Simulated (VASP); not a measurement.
Calculation: PBEsol GGA, VASP's PBE PAW potentials (set 64) (plane waves; VASP 6.6.1).

VASP input:

### INCAR
```
GGA = PS
IBRION = 2   # conjugate gradients
SYSTEM = AgF
NSW = 40
LCHARG = F
PREC = Accurate
ENCUT = 620   # plane-wave cut-off (eV)
LREAL = F   # projection in real space or not
NELM = 100
EDIFF = 1E-6   # SCF stop (eV)
ISIF = 3
ALGO = Normal
SIGMA = 0.1   # width (eV)
EDIFFG = -0.02   # ionic stop
LWAVE = F
ISMEAR = 1   # Methfessel-Paxton
LMAXMIX = 4
LASPH = T   # aspherical one-centre terms
```

### POSCAR
```
AgF
1.0
  0.0000000000   2.4400640705   2.4400640705
  2.4400640705   0.0000000000   2.4400640705
  2.4400640705   2.4400640705   0.0000000000
Ag F
1 1
Cart
  0.0000000000   0.0000000000   0.0000000000
  2.4400640705   2.4400640705   2.4400640705
```

### KPOINTS
```
Automatic mesh
0
Gamma
13 13 13
0 0 0
```

POTCAR, in this order: Ag F (PBE.64 set). Program: vasp_std.

What VASP printed:

File OSZICAR:
```
       N       E                     dE             d eps       ncg     rms          rms(c)
DAV:   1     0.117192099929E+03    0.11719E+03   -0.10978E+04  2184   0.154E+03
DAV:   2    -0.391078047846E+01   -0.12110E+03   -0.11191E+03  2429   0.314E+02
DAV:   3    -0.762000208812E+01   -0.37092E+01   -0.36918E+01  2434   0.607E+01
DAV:   4    -0.763506267988E+01   -0.15061E-01   -0.15060E-01  2359   0.413E+00
DAV:   5    -0.763515474650E+01   -0.92067E-04   -0.92067E-04  2369   0.331E-01    0.587E+00
DAV:   6    -0.701240742511E+01    0.62275E+00   -0.22043E+00  2354   0.211E+01    0.474E+00
DAV:   7    -0.696891844523E+01    0.43489E-01   -0.18830E-01  2204   0.712E+00    0.280E+00
DAV:   8    -0.695876277647E+01    0.10156E-01   -0.69822E-02  2249   0.314E+00    0.697E-01
DAV:   9    -0.695646301004E+01    0.22998E-02   -0.60018E-03  2319   0.110E+00    0.830E-02
DAV:  10    -0.695652349221E+01   -0.60482E-04   -0.33347E-04  2239   0.192E-01    0.721E-02
DAV:  11    -0.695653191229E+01   -0.84201E-05   -0.22825E-05  2299   0.794E-02    0.185E-02
DAV:  12    -0.695653100604E+01    0.90625E-06   -0.41095E-06  2274   0.232E-02
   1 F= -.69565310E+01 E0= -.69567542E+01  d E =-.695653E+01
```

File OUTCAR:
```
------------------------ aborting loop because EDIFF is reached ----------------------------------------
  FORCE on cell =-STRESS in cart. coord.  units (eV):
  Direction    XX          YY          ZZ          XY          YZ          ZX
  --------------------------------------------------------------------------------------
  Total       -0.0092692     -0.0092692     -0.0092692      0.0000000      0.0000000     -0.0000000
  in kB       -0.5111141     -0.5111141     -0.5111141      0.0000000      0.0000000     -0.0000000
  external PRESSURE =      -0.5111141 kB  Pullay stress =       0.0000000 kB
  volume of cell :       29.06
      direct lattice vectors                 reciprocal lattice vectors
     0.000000000  2.440064071  2.440064071    -0.204912652  0.204912652  0.204912652
     2.440064071  0.000000000  2.440064071     0.204912652 -0.204912652  0.204912652
     2.440064071  2.440064071  0.000000000     0.204912652  0.204912652 -0.204912652
 POSITION                                       TOTAL-FORCE (eV/Angst)
 -----------------------------------------------------------------------------------
      0.00000      0.00000      0.00000        -0.000000     -0.000000     -0.000000
      2.44006      2.44006      2.44006         0.000000      0.000000      0.000000
 -----------------------------------------------------------------------------------
    total drift:                                0.000000      0.000000      0.000000
  FREE ENERGIE OF THE ION-ELECTRON SYSTEM (eV)
  ---------------------------------------------------
  free  energy   TOTEN  =        -6.9565310060 eV

  energy  without entropy=       -6.9572006756  energy(sigma->0) =       -6.95675423

 reached required accuracy - stopping structural energy minimisation
```
(Selected blocks of OUTCAR.)

The structure was generated: AgF was put into the rock salt type (Fm-3m), which need not be its known phase. It was relaxed first, which changed the volume by +40 %.
